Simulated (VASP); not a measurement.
# NiTe2: structure and properties in VASP, part 10 of 11

What structure and properties does PBEsol + U give NiTe2, and how near are they to the measured ones? The start is a cell from a database of measured crystal structures.

VASP 6.6.1, plane waves and PAW; the level of theory is named at each step.

Still holding for the runs below: This run allows spin, but its moments start at zero, where symmetry between the spins tends to hold them, although Ni can carry a moment. A U on the itinerant d states of such a compound is hard to justify; it moves the bands at the Fermi level.

So far. Step 10 (Bands along the symmetry lines (PBEsol + U)): There is no gap at this level. Step 11 (Total and projected DOS (PBEsol + U)): The finer mesh and the other smearing move the Fermi level by +0.05 eV from the 8×8×5 run, a small shift, which tests the Fermi level alone. Of the states within 0.3 eV of the Fermi level, the largest shares in the PAW spheres are Te p 32 % and Ni d 29 %. The relaxed cell has a = 3.792, c = 5.097 Å (conventional setting).

The database entry behind the starting cell is an old determination (1938), so it need not match the best structure at ambient conditions.

### Step 12. Zone-centre phonons (PBEsol + U)

Level of this step: PBEsol, DFT+U (Ni d 5 eV), zero-moment start; plane waves and PAW (Ni, Te) (VASP).

Zone-centre modes test whether the atoms sit at a minimum within this cell. IBRION = 6 takes the force constants from differences of forces between displaced cells, so the forces must be tight.

Input file INCAR:

```
SYSTEM = NiTe2
PREC = Accurate
ENCUT = 400
EDIFF = 1E-08
NELM = 100
ISMEAR = 1
SIGMA = 0.2
LREAL = .FALSE.
ALGO = Normal
GGA = PS
NBANDS = 18
ISPIN = 2
MAGMOM = 0 -0 -0
LDAU = .TRUE.
LDAUTYPE = 2
LDAUL = 2 -1
LDAUU = 5 0
LDAUJ = 0 0
LDAUPRINT = 1
LASPH = .TRUE.
LMAXMIX = 4
LORBIT = 11
LWAVE = .FALSE.
LCHARG = .FALSE.
KPAR = 8
IBRION = 6
NFREE = 2
POTIM = 0.015
ISIF = 2
NSW = 1
```

Input file POSCAR:

```
NiTe2
1.0
    3.7917165572      0.0000000000      0.0000000000
   -1.8958582786      3.2837228624      0.0000000000
    0.0000000000      0.0000000000      5.0968265630
Ni Te
1 2
Direct
    0.0000000000      0.0000000000      0.0000000000
    0.3333333333      0.6666666667      0.2534662775
    0.6666666667      0.3333333333      0.7465337225
```

Input file KPOINTS:

```
Automatic mesh
0
Gamma
12 12 8
0 0 0
```

Potentials, in the order of the species: Ni and Te (PBE family, release 64).

The run is started by

```sh
> mpirun -np 8 vasp_std
```

What it wrote:

```text
[... set-up lines as in an earlier step ...]
 entering main loop
       N       E                     dE             d eps       ncg     rms          rms(c)
DAV:   1     0.102564154627E+03    0.10256E+03   -0.78238E+03  9504   0.929E+02
DAV:   2    -0.477237202166E+01   -0.10734E+03   -0.10343E+03 10216   0.210E+02
DAV:   3    -0.112138298661E+02   -0.64415E+01   -0.63529E+01 11430   0.607E+01
DAV:   4    -0.113326025464E+02   -0.11877E+00   -0.11865E+00 12106   0.793E+00
DAV:   5    -0.113350543024E+02   -0.24518E-02   -0.24517E-02 11418   0.112E+00    0.126E+01
DAV:   6    -0.113734526988E+02   -0.38398E-01   -0.30936E+00 10206   0.337E+01    0.850E+00
DAV:   7    -0.112414980532E+02    0.13195E+00   -0.30864E+00 11722   0.389E+01    0.640E+00
DAV:   8    -0.110506352249E+02    0.19086E+00   -0.10351E+00 10156   0.190E+01    0.116E+00
DAV:   9    -0.110557400407E+02   -0.51048E-02   -0.51285E-02 10502   0.224E+00    0.387E-01
DAV:  10    -0.110559869803E+02   -0.24694E-03   -0.33732E-03 13314   0.585E-01    0.126E-01
DAV:  11    -0.110560959590E+02   -0.10898E-03   -0.89755E-04 12414   0.302E-01    0.713E-02
DAV:  12    -0.110560875393E+02    0.84197E-05   -0.90256E-05 10984   0.136E-01    0.447E-02
DAV:  13    -0.110561106468E+02   -0.23107E-04   -0.22657E-05 14346   0.898E-02    0.154E-02
DAV:  14    -0.110561115553E+02   -0.90854E-06   -0.71134E-06 12202   0.301E-02    0.551E-03
DAV:  15    -0.110561118223E+02   -0.26697E-06   -0.63452E-07 13682   0.960E-03    0.407E-03
DAV:  16    -0.110561119146E+02   -0.92246E-07   -0.51042E-07 10766   0.160E-02    0.231E-03
DAV:  17    -0.110561119313E+02   -0.16780E-07   -0.70665E-08  9740   0.183E-03    0.458E-04
DAV:  18    -0.110561119360E+02   -0.46437E-08   -0.14321E-09  5246   0.546E-04
   1 F= -.11056112E+02 E0= -.11056182E+02  d E =0.209973E-03  mag=    -0.0000
 Found     4 degrees of freedom:
 Finite differences POTIM= 0.01500 DOF=   4
 bond charge predicted
       N       E                     dE             d eps       ncg     rms          rms(c)
DAV:   1    -0.110547966214E+02    0.13153E-02   -0.10819E+00 23760   0.627E+00    0.168E-01
DAV:   2    -0.110552499255E+02   -0.45330E-03   -0.52834E-03 25414   0.681E-01    0.924E-02
DAV:   3    -0.110552592463E+02   -0.93209E-05   -0.61215E-04 27218   0.459E-01    0.904E-02
DAV:   4    -0.110551870697E+02    0.72177E-04   -0.31678E-04 25750   0.344E-01    0.358E-02
DAV:   5    -0.110551803376E+02    0.67322E-05   -0.33969E-05 28414   0.566E-02    0.650E-03
DAV:   6    -0.110551802983E+02    0.39219E-07   -0.14056E-06 30236   0.946E-03    0.314E-03
DAV:   7    -0.110551802434E+02    0.54928E-07   -0.11154E-07 30278   0.247E-03    0.130E-03
DAV:   8    -0.110551802425E+02    0.94451E-09   -0.26232E-08 20352   0.110E-03
   2 F= -.11055180E+02 E0= -.11055252E+02  d E =0.216326E-03  mag=    -0.0000
[...]
3 F= -.11055180E+02 E0= -.11055252E+02  d E =0.216256E-03  mag=    -0.0000
[...]
4 F= -.11055276E+02 E0= -.11055351E+02  d E =0.223969E-03  mag=    -0.0000
[...]
5 F= -.11055276E+02 E0= -.11055351E+02  d E =0.223957E-03  mag=    -0.0000
[...]
6 F= -.11055669E+02 E0= -.11055731E+02  d E =0.185669E-03  mag=    -0.0000
[...]
7 F= -.11055669E+02 E0= -.11055731E+02  d E =0.185634E-03  mag=     0.0000
[...]
8 F= -.11053933E+02 E0= -.11054028E+02  d E =0.286902E-03  mag=     0.0000
 Finite differences progress:
  Degree of freedom:   4/  4
  Displacement:        1/  2
  Total:               7/  8
 bond charge predicted
       N       E                     dE             d eps       ncg     rms          rms(c)
DAV:   1    -0.110556299198E+02   -0.16971E-02   -0.31928E-01  9552   0.306E+00    0.230E-01
DAV:   2    -0.110567210342E+02   -0.10911E-02   -0.11749E-02 10660   0.709E-01    0.122E-01
DAV:   3    -0.110567504169E+02   -0.29383E-04   -0.31345E-04 12388   0.291E-01    0.917E-02
DAV:   4    -0.110567456180E+02    0.47989E-05   -0.32829E-04 11112   0.345E-01    0.642E-02
DAV:   5    -0.110567328951E+02    0.12723E-04   -0.67590E-05 10972   0.166E-01    0.776E-03
DAV:   6    -0.110567333598E+02   -0.46473E-06   -0.52370E-06 10372   0.157E-02    0.609E-03
DAV:   7    -0.110567333551E+02    0.47589E-08   -0.20433E-07 13688   0.396E-03    0.394E-03
DAV:   8    -0.110567333682E+02   -0.13167E-07   -0.67053E-08 10480   0.384E-03    0.678E-04
DAV:   9    -0.110567333677E+02    0.50659E-09   -0.74859E-09  5304   0.766E-04
   9 F= -.11056733E+02 E0= -.11056777E+02  d E =0.131271E-03  mag=    -0.0000
 Finite differences progress:
  Degree of freedom:   4/  4
  Displacement:        2/  2
  Total:               8/  8
```

The job ended after 10 min (8 MPI ranks of Intel Xeon Platinum 8175M at 2.50GHz (Skylake/Cascade Lake), shared host; peak memory 9.5 GiB; 78 min of CPU time).

From OUTCAR (step 12):

```text
   k-points           NKPTS =    131   k-points in BZ     NKDIM =    131   number of bands    NBANDS=     18

   NELECT =      22.0000    total number of electrons

atom =   1  type =  1  l = 2

 onsite density matrix

spin component  1

  0.8806 -0.0000  0.0000  0.0702 -0.0000
 -0.0000  0.8340 -0.0000 -0.0000  0.0702
  0.0000 -0.0000  0.9264  0.0000 -0.0000
  0.0702 -0.0000  0.0000  0.8340  0.0000
 -0.0000  0.0702 -0.0000  0.0000  0.8806

spin component  2

  0.8806  0.0000 -0.0000  0.0702  0.0000
  0.0000  0.8340  0.0000  0.0000  0.0702
 -0.0000  0.0000  0.9264 -0.0000 -0.0000
  0.0702  0.0000 -0.0000  0.8340 -0.0000
  0.0000  0.0702 -0.0000 -0.0000  0.8806

 occupancies and eigenvectors

  o =  0.7833  v =  0.0000  0.0000  0.0000  0.0000  0.0000  0.3126  0.6855 -0.0000 -0.4330 -0.4948      0.0000  0.0000  0.0000  0.0000  0.0000  0.0000  0.0000  0.0000  0.0000  0.0000
  o =  0.7833  v =  0.0000  0.0000  0.0000  0.0000  0.0000  0.4948 -0.4330 -0.0000 -0.6855  0.3126      0.0000  0.0000  0.0000  0.0000  0.0000  0.0000  0.0000  0.0000  0.0000  0.0000
  o =  0.7833  v = -0.3974  0.5953 -0.0000  0.5506 -0.4296  0.0000  0.0000  0.0000  0.0000  0.0000      0.0000  0.0000  0.0000  0.0000  0.0000  0.0000  0.0000  0.0000  0.0000  0.0000
  o =  0.7833  v = -0.4296 -0.5506 -0.0000  0.5953  0.3974  0.0000  0.0000  0.0000  0.0000  0.0000      0.0000  0.0000  0.0000  0.0000  0.0000  0.0000  0.0000  0.0000  0.0000  0.0000
  o =  0.9264  v =  0.0000 -0.0000 -1.0000  0.0000 -0.0000  0.0000  0.0000  0.0000  0.0000  0.0000      0.0000  0.0000  0.0000  0.0000  0.0000  0.0000  0.0000  0.0000  0.0000  0.0000
  o =  0.9264  v =  0.0000  0.0000  0.0000  0.0000  0.0000 -0.0000  0.0000 -1.0000 -0.0000  0.0000      0.0000  0.0000  0.0000  0.0000  0.0000  0.0000  0.0000  0.0000  0.0000  0.0000
  o =  0.9313  v =  0.0000  0.0000  0.0000  0.0000  0.0000 -0.4327 -0.4949  0.0000 -0.3123 -0.6857      0.0000  0.0000  0.0000  0.0000  0.0000  0.0000  0.0000  0.0000  0.0000  0.0000
  o =  0.9313  v =  0.0000  0.0000  0.0000  0.0000  0.0000 -0.6857  0.3123  0.0000 -0.4949  0.4327      0.0000  0.0000  0.0000  0.0000  0.0000  0.0000  0.0000  0.0000  0.0000  0.0000
  o =  0.9313  v =  0.4564 -0.4837  0.0000  0.3294 -0.6702  0.0000  0.0000  0.0000  0.0000  0.0000      0.0000  0.0000  0.0000  0.0000  0.0000  0.0000  0.0000  0.0000  0.0000  0.0000
  o =  0.9313  v =  0.6702  0.3294 -0.0000  0.4837  0.4564  0.0000  0.0000  0.0000  0.0000  0.0000      0.0000  0.0000  0.0000  0.0000  0.0000  0.0000  0.0000  0.0000  0.0000  0.0000

 E-fermi :   8.8491

 spin component 1
 k-point     1 :       0.0000    0.0000    0.0000
  band No.  band energies     occupation
    ...
      4       4.6418      1.00000
      5       4.6418      1.00000
      6       5.8038      1.00000
      7       5.8038      1.00000
      8       6.3139      1.00000
      9       9.3285     -0.00181
     10       9.3285     -0.00181
     11       9.7121     -0.00000
     12       9.7121     -0.00000
     13      11.6173     -0.00000
    ...

 k-point     2 :       0.0833    0.0000    0.0000
  band No.  band energies     occupation
    ...
      6       5.7774      1.00000
      7       5.7898      1.00000
      8       6.2915      1.00000
      9       8.3828      1.00238
     10       8.7370      0.90171
     11       9.6937     -0.00000
     12      10.2210     -0.00000
     13      11.4826     -0.00000
     14      12.9387      0.00000
     15      14.8284      0.00000
    ...

  Total        0.0456534      0.0456534      0.1656680      0.0000000      0.0000000      0.0000000
  in kB        1.1526079      1.1526079      4.1826058      0.0000000      0.0000000      0.0000000
  external PRESSURE =       2.1626072 kB  Pullay stress =       0.0000000 kB

 POSITION                                       TOTAL-FORCE (eV/Angst)
 -----------------------------------------------------------------------------------
      0.00000      0.00000      0.00000        -0.000000     -0.000000     -0.056715
[...]
FREE ENERGIE OF THE ION-ELECTRON SYSTEM (eV)
  ---------------------------------------------------
  free  energy   TOTEN  =       -11.0567333677 eV

  energy  without entropy=      -11.0568646387  energy(sigma->0) =      -11.05677712

 Eigenvectors and eigenvalues of the dynamical matrix
 ----------------------------------------------------

   1 f  =    6.520671 THz    40.970581 2PiTHz  217.506157 cm-1    26.967314 meV
             X         Y         Z           dx          dy          dz
      0.000000  0.000000  0.000000    -0.901389   -0.000001   -0.000000
     -0.000000  2.189149  1.291874     0.306184    0.000000    0.000000
      1.895858  1.094574  3.804953     0.306184    0.000000    0.000000

   2 f  =    6.520671 THz    40.970581 2PiTHz  217.506157 cm-1    26.967314 meV
             X         Y         Z           dx          dy          dz
      0.000000  0.000000  0.000000    -0.000001    0.901389    0.000000
     -0.000000  2.189149  1.291874     0.000000   -0.306184   -0.000000
      1.895858  1.094574  3.804953     0.000000   -0.306184   -0.000000

   3 f  =    6.181191 THz    38.837569 2PiTHz  206.182340 cm-1    25.563341 meV
             X         Y         Z           dx          dy          dz
      0.000000  0.000000  0.000000     0.000000    0.000000   -0.901332
     -0.000000  2.189149  1.291874    -0.000000   -0.000000    0.306268
      1.895858  1.094574  3.804953     0.000000    0.000000    0.306268

   4 f  =    4.399846 THz    27.645046 2PiTHz  146.763053 cm-1    18.196291 meV
             X         Y         Z           dx          dy          dz
      0.000000  0.000000  0.000000     0.000000    0.000000   -0.000000
     -0.000000  2.189149  1.291874    -0.000000   -0.000000    0.707107
      1.895858  1.094574  3.804953     0.000000    0.000000   -0.707107

   5 f  =    2.669230 THz    16.771266 2PiTHz   89.035926 cm-1    11.039043 meV
             X         Y         Z           dx          dy          dz
      0.000000  0.000000  0.000000    -0.000000   -0.000000    0.000000
     -0.000000  2.189149  1.291874    -0.707107   -0.000007    0.000000
      1.895858  1.094574  3.804953     0.707107    0.000007    0.000000

   6 f  =    2.669230 THz    16.771266 2PiTHz   89.035926 cm-1    11.039043 meV
             X         Y         Z           dx          dy          dz
      0.000000  0.000000  0.000000     0.000000    0.000000   -0.000000
     -0.000000  2.189149  1.291874     0.000007   -0.707107   -0.000000
      1.895858  1.094574  3.804953    -0.000007    0.707107    0.000000

   7 f/i=    0.004354 THz     0.027360 2PiTHz    0.145249 cm-1     0.018009 meV
             X         Y         Z           dx          dy          dz
      0.000000  0.000000  0.000000    -0.424220    0.086805   -0.000000
     -0.000000  2.189149  1.291874    -0.624440    0.127775   -0.000000
      1.895858  1.094574  3.804953    -0.624440    0.127775   -0.000000

   8 f/i=    0.004354 THz     0.027360 2PiTHz    0.145249 cm-1     0.018009 meV
             X         Y         Z           dx          dy          dz
      0.000000  0.000000  0.000000     0.086805    0.424220    0.000000
     -0.000000  2.189149  1.291874     0.127775    0.624440    0.000000
      1.895858  1.094574  3.804953     0.127775    0.624440    0.000000

   9 f/i=    0.004940 THz     0.031041 2PiTHz    0.164791 cm-1     0.020431 meV
             X         Y         Z           dx          dy          dz
      0.000000  0.000000  0.000000     0.000000    0.000000   -0.433128
     -0.000000  2.189149  1.291874     0.000000    0.000000   -0.637338
      1.895858  1.094574  3.804953     0.000000    0.000000   -0.637338

 ELASTIC MODULI CONTR FROM IONIC RELAXATION (kBar)
 Direction    XX          YY          ZZ          XY          YZ          ZX
 --------------------------------------------------------------------------------
 XX        -194.8901    -61.6242   -209.3044      0.0000    126.2262     -0.0000
 YY         -61.6242   -194.8901   -209.3044      0.0000   -126.2262     -0.0000
 ZZ        -209.3044   -209.3044   -341.5665      0.0000      0.0000     -0.0000
 XY           0.0000      0.0000      0.0000    -66.6330     -0.0000    126.2260
 YZ         126.2262   -126.2262      0.0000     -0.0000   -239.1165      0.0000
 ZX          -0.0000     -0.0000     -0.0000    126.2260      0.0000   -239.1158
 --------------------------------------------------------------------------------

 magnetization (x)
# of ion       s       p       d       tot
------------------------------------------
    1        0.000  -0.000  -0.000  -0.000
    2       -0.000   0.000  -0.000  -0.000
    3       -0.000   0.000  -0.000  -0.000
--------------------------------------------------
tot         -0.000   0.000  -0.000  -0.000

[... 7 parts as in an earlier step ...]

[... 9 further parts left out ...]
```

The last energy, forces, stress and levels in OUTCAR belong to the last displaced cell, not to the cell of POSCAR.

This step gave:

| Item | Value |
| --- | --- |
| bands | 18 |
| pressure of the cell | -0.02281 GPa |
| largest force of the cell | 0.09339 eV/Å |

The modes at Γ (shares of kinetic energy by element, %):

| mode | frequency (cm⁻¹) | symmetry | Ni % | Te % |
| --- | --- | --- | --- | --- |
| 1 | -0.2 | acoustic | 19 | 81 |
| 2 | -0.1 | acoustic | 19 | 81 |
| 3 | -0.1 | acoustic | 19 | 81 |
| 4 | 89.0 | Eg | 0 | 100 |
| 5 | 89.0 | Eg | 0 | 100 |
| 6 | 146.8 | A1g | 0 | 100 |
| 7 | 206.2 | A2u | 81 | 19 |
| 8 | 217.5 | Eu | 81 | 19 |
| 9 | 217.5 | Eu | 81 | 19 |

Displacements in mode 5 (89.0 cm⁻¹), the largest set to 1:
```
Ni1  0.00  0.00  0.00
Te2 -1.00  0.00  0.00
Te3  1.00  0.00  0.00
```

Displacements in mode 9 (217.5 cm⁻¹), the largest set to 1:
```
Ni1 -1.00  0.00  0.00
Te2  0.23  0.00  0.00
Te3  0.23  0.00  0.00
```

The three acoustic modes lie within 0.2 cm⁻¹ of zero, and all others are real. By the characters of their eigenvectors the optical modes sort into (cm⁻¹) Raman active: Eg 89, A1g 147; infrared active: A2u 206, Eu 218. With a centre of inversion no mode is active in both.

(Continued in part 11 of 11.)

[Lines on the potential files, build, host, timing and source positions are cut from VASP's logs without a mark.]

[Logs are printed without paths, hosts, clocks, repeated set-up lines and the standing remarks that a program may print on its own settings, such as how far it seeks lower states.]

[Hosts, paths, dates, database ids (printed as entryN), source tags and the programs' standing remarks are cut or masked in the printed files.]

[A measured line is paired with the nearest computed mode of its activity, which favours agreement.]

[In band tables of VASP the shares of atoms and orbitals are scaled to a sum of 1 inside the atoms' spheres.]
